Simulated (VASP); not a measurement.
All values below come from LDA (Ceperley-Alder, Perdew-Zunger), VASP's LDA PAW potentials (set 64) (plane waves; VASP).

VASP ran on this input.

### POSCAR
```
Mg2Ge
1
    0.0000000000     3.1341785091     3.1341785091
    3.1341785091     0.0000000000     3.1341785091
    3.1341785091     3.1341785091     0.0000000000
Mg Ge
2 1
Direct
  0.2500000000   0.2500000000   0.2500000000
  0.7500000000   0.7500000000   0.7500000000
  0.0000000000   0.0000000000   0.0000000000
```

INCAR:
```
SYSTEM = Mg2Ge
PREC = Accurate; ENCUT = 400; LREAL = .False.
LASPH = .True.
EDIFF = 1E-7; NELM = 100; ALGO = Normal
LMAXMIX = 4
ISMEAR = -5
ISIF = 2
LWAVE = .False.; LCHARG = .True.; LORBIT = 11
NEDOS = 601
LEFG = .True.
```

File KPOINTS:
```
Automatic mesh
0
Gamma
7 7 7
0 0 0
```

POTCAR, in this order: Mg Ge_d (LDA.64 set). Program: vasp_std.

The run wrote:

### OSZICAR
```
       N       E                     dE             d eps       ncg     rms          rms(c)
DAV:   1     0.730383326646E+02    0.73038E+02   -0.80681E+03   545   0.206E+03
DAV:   2    -0.126519199632E+01   -0.74304E+02   -0.72394E+02   555   0.378E+02
DAV:   3    -0.102168944790E+02   -0.89517E+01   -0.89289E+01   645   0.925E+01
DAV:   4    -0.104605553863E+02   -0.24366E+00   -0.24359E+00   595   0.164E+01
DAV:   5    -0.104655378125E+02   -0.49824E-02   -0.49823E-02   630   0.255E+00    0.347E+00
DAV:   6    -0.998951821953E+01    0.47602E+00   -0.65722E-01   645   0.450E+00    0.178E+00
DAV:   7    -0.988757355224E+01    0.10194E+00   -0.29937E-01   635   0.371E+00    0.536E-01
DAV:   8    -0.988450681951E+01    0.30667E-02   -0.15915E-02   635   0.217E+00    0.118E-01
DAV:   9    -0.988417034461E+01    0.33647E-03   -0.11703E-03   640   0.672E-01    0.230E-02
DAV:  10    -0.988416424618E+01    0.60984E-05   -0.54270E-05   615   0.735E-02    0.731E-03
DAV:  11    -0.988416555007E+01   -0.13039E-05   -0.55489E-06   640   0.306E-02    0.311E-03
DAV:  12    -0.988416517237E+01    0.37771E-06   -0.13681E-06   645   0.131E-02    0.552E-04
DAV:  13    -0.988416517607E+01   -0.37062E-08   -0.70410E-08   406   0.195E-03
   1 F= -.98841652E+01 E0= -.98841652E+01  d E =0.000000E+00
```

**OUTCAR**
```
------------------------ aborting loop because EDIFF is reached ----------------------------------------
  FORCE on cell =-STRESS in cart. coord.  units (eV):
  Direction    XX          YY          ZZ          XY          YZ          ZX
  --------------------------------------------------------------------------------------
  Total       -0.0193422     -0.0193422     -0.0193422     -0.0000000      0.0000000     -0.0000000
  in kB       -0.5032874     -0.5032874     -0.5032874     -0.0000000      0.0000000     -0.0000000
  external PRESSURE =      -0.5032874 kB  Pullay stress =       0.0000000 kB
  volume of cell :       61.57
      direct lattice vectors                 reciprocal lattice vectors
     0.000000000  3.134178509  3.134178509    -0.159531437  0.159531437  0.159531437
     3.134178509  0.000000000  3.134178509     0.159531437 -0.159531437  0.159531437
     3.134178509  3.134178509  0.000000000     0.159531437  0.159531437 -0.159531437
  FREE ENERGIE OF THE ION-ELECTRON SYSTEM (eV)
  ---------------------------------------------------
  free  energy   TOTEN  =        -9.8841651761 eV

  energy  without entropy=       -9.8841651761  energy(sigma->0) =       -9.88416518

 total charge

# of ion       s       p       d       tot
------------------------------------------
    1        0.192   0.154   0.026   0.372
    2        0.192   0.154   0.026   0.372
    3        1.126   1.431   9.963  12.520
--------------------------------------------------
tot          1.509   1.739  10.016  13.264

 Electric field gradients after diagonalization (V/A^2)
 (convention: |V_zz| > |V_xx| > |V_yy|)
----------------------------------------------------------------------
 ion       V_xx      V_yy      V_zz     asymmetry (V_yy - V_xx)/ V_zz
----------------------------------------------------------------------
   1       0.000     0.000    -0.000       0.000
   2       0.000     0.000    -0.000       0.000
   3       0.005     0.005    -0.010       0.000
```
(Selected blocks of OUTCAR.)

The compound is Mg2Ge in the antifluorite structure. It was relaxed first, which changed the volume by -6 %.
